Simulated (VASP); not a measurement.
# CdPd (P1) in VASP: further runs

The runs below take CdPd through single point, with PBE.

Everything below comes from runs of VASP 6.6.1. Logs are shortened: lines on timing, memory, paths and dates and some standing lists are left out, and cuts for length are marked.

### Step 1. The crystal as given

The typed cell holds 4 atoms: a = 4.726 Å, b = 3.053 Å, c = 4.753 Å, α = 89.55°, β = 100.40°, γ = 90.10°.

The cell was built by a generator and needn't be a form met in nature.

### Step 2. Single point, PBE

File INCAR:

```
SYSTEM = CdPd
PREC = Accurate
ENCUT = 520
EDIFF = 1E-7
ISMEAR = -1
SIGMA = 0.1
LREAL = .False.
LASPH = .True.
NELM = 100
ALGO = Normal
ISIF = 2
LWAVE = .False.
LCHARG = .False.
GGA = PE
NBANDS = 30
```

File KPOINTS:

```
Automatic mesh
0
Gamma
  3 5 3
  0 0 0
```

File POSCAR:

```
CdPd
1.0
    3.0233360000     -0.0041840000     -3.6325140000
    0.0072650000      3.0531620000      0.0095460000
    3.0443940000      0.0187140000      3.6500730000
Cd Pd
2 2
Direct
    0.0209589378      1.0082142520      0.0135860904
    0.4876253217      0.0011794691      0.4973877368
    0.9807514606      0.4839245355      0.5028567559
    0.4930705047      0.5131513446      0.0021278941
```

Potentials or basis: VASP PAW PBE potentials, release 64 (Cd, Pd).

Launch:

```
> cat potpaw_PBE.64/Cd/POTCAR potpaw_PBE.64/Pd/POTCAR > POTCAR
> mpirun -np 1 vasp_std > vasp.out
```

OUTCAR:

```text
SYSTEM = CdPd
   PREC = Accurate
   ENCUT = 520
   EDIFF = 1E-7
   ISMEAR = -1
   LREAL = .False.
   LASPH = .True.
   NELM = 100
   ISIF = 2
   GGA = PE

 ion  position               nearest neighbor table
   1  0.021  0.008  0.014-   4 2.71   4 2.72   3 2.79   3 2.80   3 2.85   2 2.88   3 2.90   4 2.91
                             4 2.93   2 3.18   2 3.58   2 3.71
   2  0.488  0.001  0.497-   3 2.75   4 2.80   4 2.81   3 2.81   3 2.82   4 2.82   4 2.87   3 2.87
                             1 2.88   1 3.18   1 3.58   1 3.71
   3  0.981  0.484  0.503-   2 2.75   1 2.79   1 2.80   2 2.81   2 2.82   1 2.85   2 2.87   1 2.90
                             4 3.00   4 3.07
   4  0.493  0.513  0.002-   1 2.71   1 2.72   2 2.80   2 2.81   2 2.82   2 2.87   1 2.91   1 2.93
                             3 3.00   3 3.07

  LATTYP: Found a triclinic cell.
 ALAT       =     4.7530745782
 B/A-ratio  =     0.9943184673
 C/A-ratio  =     0.6423601222
 COS(alpha) =     0.0017662256
 COS(beta)  =     0.0078623102
 COS(gamma) =     0.1805069753

  Lattice vectors:

 A1 = (  -3.0443940000,  -0.0187140000,  -3.6500730000)
 A2 = (   3.0233360000,  -0.0041840000,  -3.6325140000)
 A3 = (  -0.0072650000,  -3.0531620000,  -0.0095460000)

Analysis of symmetry for initial positions (statically):
=====================================================================
 Subroutine PRICEL returns:
 Original cell was already a primitive cell.

 Routine SETGRP: Setting up the symmetry group for a
 triclinic supercell.

 Subroutine GETGRP returns: Found  1 space group operations
 (whereof  1 operations were pure point group operations)
 out of a pool of  2 trial point group operations.

The static configuration has the point symmetry C_1 .

Analysis of symmetry for dynamics (positions and initial velocities):
=====================================================================
 Subroutine PRICEL returns:
 Original cell was already a primitive cell.

 Routine SETGRP: Setting up the symmetry group for a
 triclinic supercell.

 Subroutine GETGRP returns: Found  1 space group operations
 (whereof  1 operations were pure point group operations)
 out of a pool of  2 trial point group operations.

The dynamic configuration has the point symmetry C_1 .

 Subroutine INISYM returns: Found  1 space group operations
 (whereof  1 operations are pure point group operations),
 and found     1 'primitive' translations

----------------------------------------------------------------------------------------

                                     Primitive cell
[... 94 lines left out ...]
   LREAL  =      F    real-space projection
   EDIFFG = 0.1E-05   stopping-criterion for IOM
   NSW    =      0    number of steps for IOM
   IBRION =     -1    ionic relax: 0-MD 1-quasi-New 2-CG
   NFREE  =      0    steps in history (QN), initial steepest desc. (CG)
   ISIF   =      2    stress and relaxation
   ISYM   =      2    0-nonsym 1-usesym 2-fastsym
   POTIM  = 0.5000    time-step for ionic-motion
   TEBEG  =    0.0;   TEEND  =   0.0 temperature during run
   PSTRESS=    0.0 pullay stress
   NELECT =      44.0000    total number of electrons
   NUPDOWN=      -1.0000    fix difference up-down
   EMIN   =  10.00;   EMAX   =-10.00  energy-range for DOS
   EFERMI =   0.00;   METHOD = LEGACY
   ISMEAR =    -1;   SIGMA  =   0.10  broadening in eV -4-tet -1-fermi 0-gaus
   EFERMI_NEDOS =   21; number of points for ismear=-14 and -15
   IALGO  =     38    algorithm
   IMIX   =      4    mixing-type and parameters
     AMIX     =   0.40;   BMIX     =  1.00
     AMIX_MAG =   1.60;   BMIX_MAG =  1.00
  volume/ion in A,a.u.               =      16.86       113.80
  Fermi-wavevector in a.u.,A,eV,Ry     =   1.419772  2.682980 27.425975  2.015752
  Thomas-Fermi vector in A             =   2.540757
   LORBIT       =      0    0 simple, 1 ext, 2 COOP (PROOUT), +10 PAW based schemes
   GGA     = PE    functional components
   LHFCALC =     F    Hartree Fock is set to
   AEXX    =    0.0000 exact exchange contribution
   IVDW    =     0    specifies the selected vdW correction
   LEPSILON=     F    determine dielectric tensor
   LRPA    =     F    only Hartree local field effects (RPA)
 non-spin polarized calculation
  energy-cutoff  :      520.00
  volume of cell :       67.46
 maximum number of plane-waves:      1835
   NGX = 17   NGY = 11   NGZ = 17

 number of electron      43.9999998 magnetization

 Free energy of the ion-electron system (eV)
  ---------------------------------------------------
  ext. energy  EPLUGINS =         0.00000000
  ---------------------------------------------------
  free energy    TOTEN  =       -13.37232007 eV

  energy without entropy =      -13.31211633  energy(sigma->0) =      -13.34221820

 E-fermi :   6.4734     XC(G=0): -12.3611

 val. band max:        6.4562350063   @ k =  -0.3333   0.0000   0.3333
 cond. band min:       6.5171135710   @ k =   0.3333  -0.4000   0.3333
 fundamental gap:      0.0608785646
 Fermi energy:         6.4733705416

 k-point     1 :       0.0000    0.0000    0.0000
  band No.  band energies     occupation
      1      -3.1516      2.00000
      2      -2.9894      2.00000
      3      -2.9620      2.00000
      4      -2.8096      2.00000
      5      -2.3899      2.00000
      6      -2.2584      2.00000
[... 748 lines left out ...]
     29      16.5928      0.00000
     30      17.1292      0.00000

------------------------ aborting loop because EDIFF is reached ----------------------------------------

  FORCE on cell =-STRESS in cart. coord.  units (eV):
  Direction    XX          YY          ZZ          XY          YZ          ZX
  --------------------------------------------------------------------------------------
  -------------------------------------------------------------------------------------
  Total        2.7141835      1.8494145      3.4006645     -0.0512681     -0.0501114     -0.3291378
  in kB       64.4656493     43.9261779     80.7705336     -1.2176887     -1.1902152     -7.8174824
  external PRESSURE =      63.0541203 kB  Pullay stress =       0.0000000 kB

 VOLUME and BASIS-vectors are now :
 -----------------------------------------------------------------------------
  energy-cutoff  :      520.00
  volume of cell :       67.46
      direct lattice vectors                 reciprocal lattice vectors
     3.023336000 -0.004184000 -3.632514000     0.165204934  0.000037713 -0.137791660
     0.007265000  3.053162000  0.009546000    -0.000781352  0.327534368 -0.001027578
     3.044394000  0.018714000  3.650073000     0.164412245 -0.000819065  0.136841010

 POSITION                                       TOTAL-FORCE (eV/Angst)
 -----------------------------------------------------------------------------------
      0.10479      0.02525     -0.02646        -0.960368     -0.119539      0.525035
      2.98851      0.01087      0.04421         0.363677     -0.053989      0.246023
      4.49955      1.48281     -1.72251         0.212589      0.288934     -0.055787
      1.50092      1.56471     -1.77842         0.384102     -0.115407     -0.715272
 -----------------------------------------------------------------------------------
    total drift:                               -0.000078      0.000354     -0.000270

  FREE ENERGIE OF THE ION-ELECTRON SYSTEM (eV)
  ---------------------------------------------------
  free  energy   TOTEN  =       -13.3723200677 eV

  energy  without entropy=      -13.3121163335  energy(sigma->0) =      -13.34221820
```

OSZICAR:

```text
N       E                     dE             d eps       ncg     rms          rms(c)
DAV:   1     0.342638363205E+03    0.34264E+03   -0.23383E+04  1388   0.149E+03
DAV:   2    -0.384630157439E+01   -0.34648E+03   -0.32887E+03  1440   0.380E+02
DAV:   3    -0.138084053447E+02   -0.99621E+01   -0.99112E+01  1548   0.749E+01
DAV:   4    -0.138611216662E+02   -0.52716E-01   -0.52708E-01  1554   0.492E+00
DAV:   5    -0.138618588974E+02   -0.73723E-03   -0.73722E-03  1596   0.637E-01    0.102E+01
DAV:   6    -0.134363134582E+02    0.42555E+00   -0.83341E-01  1560   0.113E+01    0.786E+00
DAV:   7    -0.133814268693E+02    0.54887E-01   -0.25507E-01  1542   0.375E+00    0.273E+00
DAV:   8    -0.133748136869E+02    0.66132E-02   -0.49611E-02  1524   0.168E+00    0.922E-01
DAV:   9    -0.133722544327E+02    0.25593E-02   -0.11371E-02  1524   0.109E+00    0.160E-01
DAV:  10    -0.133722988114E+02   -0.44379E-04   -0.33710E-04  1538   0.153E-01    0.676E-02
DAV:  11    -0.133723181887E+02   -0.19377E-04   -0.10304E-04  1560   0.100E-01    0.226E-02
DAV:  12    -0.133723206641E+02   -0.24754E-05   -0.27128E-05  1548   0.532E-02    0.758E-03
DAV:  13    -0.133723200201E+02    0.64398E-06   -0.16538E-06  1578   0.104E-02    0.197E-03
DAV:  14    -0.133723200677E+02   -0.47612E-07   -0.18736E-07   988   0.484E-03
   1 F= -.13372320E+02 E0= -.13342218E+02  d E =-.602037E-01
```

Wall time 43 s (1 thread of AMD EPYC 7R43 (Zen 3), shared host); peak memory 0.15 GiB.

Results:

- Free energy: -13.3723 eV
- Pressure: 6.3 GPa
- Largest force: 1.101 eV/Å
- Band gap on the k mesh: none (metal or under the smearing width)

Forces in eV/Å, atoms in the order of the input:
```
Cd  -0.960 -0.120  0.525
Cd   0.364 -0.054  0.246
Pd   0.213  0.289 -0.056
Pd   0.384 -0.115 -0.715
```

Stress tensor (GPa, compression positive):
```
 6.45 -0.12 -0.78
-0.12  4.39 -0.12
-0.78 -0.12  8.08
```

Caveat: the k mesh is coarse (spacing up to 0.45 Å⁻¹), so the values aren't converged; forces of over 1 eV/Å show positions far from the minimum, so gaps and moduli don't describe the material at rest.

### Step 3. Single point, PBE

Edit INCAR of step 2 so:

```diff
@@ -3,3 +3,3 @@
 ENCUT = 520
-EDIFF = 1E-7
+EDIFF = 1E-6
 ISMEAR = -1
```

KPOINTS is that of step 2.

File POSCAR:

```
CdPd
1.0
    3.0233360000     -0.0041840000     -3.6325140000
    0.0072650000      3.0531620000      0.0095460000
    3.0443940000      0.0187140000      3.6500730000
Cd Pd
2 2
Direct
    0.0283295360      1.0172179911      0.0144926069
    0.4921370764     -0.0021047878      0.5015154251
    0.9634470849      0.4778376613      0.5033810517
    0.4978229666      0.5131966135     -0.0037141940
```

Potentials or basis: VASP PAW PBE potentials, release 64 (Cd, Pd).

Launch:

```
> cat potpaw_PBE.64/Cd/POTCAR potpaw_PBE.64/Pd/POTCAR > POTCAR
> mpirun -np 1 vasp_std > vasp.out
```

Wall time 40 s (1 thread of AMD EPYC 7R43 (Zen 3), shared host); peak memory 0.15 GiB.

The run converged. Its results:

| Property | Result |
| --- | --- |
| Free energy | -13.3060 eV |
| Pressure | 6.9 GPa |
| Largest force | 1.105 eV/Å |
| Band gap on the k mesh | none (metal or under the smearing width) |

Forces on the atoms (eV/Å):
```
Cd  -0.865 -0.275  0.630
Cd  -0.258 -0.079  0.547
Pd   0.610  0.428 -0.626
Pd   0.514 -0.073 -0.551
```

Stress tensor (GPa, compression positive):
```
 7.14  0.01 -1.30
 0.01  4.95 -0.64
-1.30 -0.64  8.54
```

Levels at points of the mesh, in eV from the Fermi level:
| k point | band 19 | band 20 | band 21 | band 22 | band 23 | band 24 | band 25 | band 26 |
| --- | --- | --- | --- | --- | --- | --- | --- | --- |
| (0.00, 0.00, 0.00) | -1.91 | -1.68 | -1.65 | -1.40 | -0.74 | 2.96 | 3.03 | 3.62 |

Caveat: the k mesh is coarse (spacing up to 0.45 Å⁻¹), so the values aren't converged; forces of over 1 eV/Å show positions far from the minimum, so gaps and moduli don't describe the material at rest.

### Step 4. Single point, PBE

File INCAR:

```
SYSTEM = CdPd
PREC = Accurate ; ENCUT = 520
EDIFF = 1E-7 ; ISMEAR = -1
SIGMA = 0.1 ; LREAL = .False.
LASPH = .True. ; NELM = 100
ALGO = Normal ; ISIF = 2
LWAVE = .False. ; LCHARG = .False.
GGA = PE ; NBANDS = 30
```

File KPOINTS:

```
regular mesh
0
Gamma
  3 5 3
  0 0 0
```

File POSCAR:

```
CdPd
1.0
    3.0233360000     -0.0041840000     -3.6325140000
    0.0072650000      3.0531620000      0.0095460000
    3.0443940000      0.0187140000      3.6500730000
Cd Pd
2 2
Direct
    0.0282934689      1.0232979121      0.0135235707
    0.4929032949     -0.0062044971      0.5066603730
    0.9525695018      0.4765777855      0.5044547437
    0.5079297206      0.5123646662     -0.0091990521
```

Potentials or basis: VASP PAW PBE potentials, release 64 (Cd, Pd).

Launch:

```
> cat potpaw_PBE.64/Cd/POTCAR potpaw_PBE.64/Pd/POTCAR > POTCAR
> mpirun -np 1 vasp_std > vasp.out
```

OUTCAR:

```text
SYSTEM = CdPd
   PREC = Accurate
   ENCUT = 520
   EDIFF = 1E-7
   ISMEAR = -1
   LREAL = .False.
   LASPH = .True.
   NELM = 100
   ISIF = 2
   GGA = PE

 ion  position               nearest neighbor table
   1  0.028  0.023  0.014-   4 2.73   3 2.74   4 2.77   3 2.80   4 2.86   4 2.90   2 2.91   3 2.92
                             3 2.93   2 3.16   2 3.54   2 3.75
   2  0.493  0.994  0.507-   3 2.62   3 2.69   4 2.71   4 2.79   4 2.88   1 2.91   4 2.92   3 2.95
                             3 3.00   1 3.16   1 3.54   1 3.75
   3  0.953  0.477  0.504-   2 2.62   2 2.69   1 2.74   1 2.80   1 2.92   4 2.92   1 2.93   2 2.95
                             2 3.00   4 3.17   4 3.40
   4  0.508  0.512  0.991-   2 2.71   1 2.73   1 2.77   2 2.79   1 2.86   2 2.88   1 2.90   2 2.92
                             3 2.92   3 3.17   3 3.40

  LATTYP: Found a triclinic cell.
 ALAT       =     4.7530745782
 B/A-ratio  =     0.9943184673
 C/A-ratio  =     0.6423601222
 COS(alpha) =     0.0017662256
 COS(beta)  =     0.0078623102
 COS(gamma) =     0.1805069753

  Lattice vectors:

 A1 = (  -3.0443940000,  -0.0187140000,  -3.6500730000)
 A2 = (   3.0233360000,  -0.0041840000,  -3.6325140000)
 A3 = (  -0.0072650000,  -3.0531620000,  -0.0095460000)

[... 176 lines left out ...]
 E-fermi :   6.4650     XC(G=0): -12.3568

 val. band max:        6.4472750735   @ k =  -0.3333   0.0000   0.3333
 cond. band min:       6.5348758053   @ k =   0.3333  -0.4000   0.3333
 fundamental gap:      0.0876007318
 Fermi energy:         6.4649968074

 k-point     1 :       0.0000    0.0000    0.0000
  band No.  band energies     occupation
      1      -3.1425      2.00000
      2      -2.9793      2.00000
      3      -2.9576      2.00000
      4      -2.8134      2.00000
      5      -2.3828      2.00000
      6      -2.2509      2.00000
[... 748 lines left out ...]
     29      16.6065      0.00000
     30      17.1557      0.00000

------------------------ aborting loop because EDIFF is reached ----------------------------------------

  FORCE on cell =-STRESS in cart. coord.  units (eV):
  Direction    XX          YY          ZZ          XY          YZ          ZX
  --------------------------------------------------------------------------------------
  -------------------------------------------------------------------------------------
  Total        3.3057269      2.2476390      3.6209995     -0.0796276     -0.4148416     -0.5227671
  in kB       78.5156313     53.3845662     86.0037970     -1.8912672     -9.8530681    -12.4164491
  external PRESSURE =      72.6346648 kB  Pullay stress =       0.0000000 kB

 VOLUME and BASIS-vectors are now :
 -----------------------------------------------------------------------------
  energy-cutoff  :      520.00
  volume of cell :       67.46
      direct lattice vectors                 reciprocal lattice vectors
     3.023336000 -0.004184000 -3.632514000     0.165204934  0.000037713 -0.137791660
     0.007265000  3.053162000  0.009546000    -0.000781352  0.327534368 -0.001027578
     3.044394000  0.018714000  3.650073000     0.164412245 -0.000819065  0.136841010

 POSITION                                       TOTAL-FORCE (eV/Angst)
 -----------------------------------------------------------------------------------
      0.12688      0.07127     -0.05319        -0.487446     -0.356349      0.440646
      3.03991      3.04164      0.06836        -0.814289     -0.042747      0.577786
      4.41916      1.46052     -1.61438         0.832875      0.466903     -0.985359
      4.55575      1.58075      1.77633         0.468860     -0.067808     -0.033073
 -----------------------------------------------------------------------------------
    total drift:                               -0.000206     -0.000084     -0.000452

  FREE ENERGIE OF THE ION-ELECTRON SYSTEM (eV)
  ---------------------------------------------------
  free  energy   TOTEN  =       -13.2660854693 eV

  energy  without entropy=      -13.2073759238  energy(sigma->0) =      -13.23673070
```

stdout:

```text
POSCAR found type information on POSCAR CdPd
 POSCAR found :  2 types and       4 ions
 scaLAPACK will be used
 LDA part: xc-table for (Slater+PW92), standard interpolation
 POSCAR, INCAR and KPOINTS ok, starting setup
 FFT: planning ... GRIDC
 FFT: planning ... GRID_SOFT
 FFT: planning ... GRID
 WAVECAR not read
 entering main loop
```

It took 49 s on 1 thread of AMD EPYC 7R43 (Zen 3), shared host; peak memory 0.15 GiB.

What came out:

| Item | Value |
| --- | --- |
| Free energy | -13.2661 eV |
| Pressure | 7.3 GPa |
| Largest force | 1.372 eV/Å |
| Band gap on the k mesh | none (metal or under the smearing width) |

Forces in eV/Å, atoms in the order of the input:
```
Cd  -0.487 -0.356  0.441
Cd  -0.814 -0.043  0.578
Pd   0.833  0.467 -0.985
Pd   0.469 -0.068 -0.033
```

Stress tensor (GPa, compression positive):
```
 7.85 -0.19 -1.24
-0.19  5.34 -0.99
-1.24 -0.99  8.60
```

Caveat: the k mesh is coarse (spacing up to 0.45 Å⁻¹), so the values aren't converged; forces of over 1 eV/Å show positions far from the minimum, so gaps and moduli don't describe the material at rest.
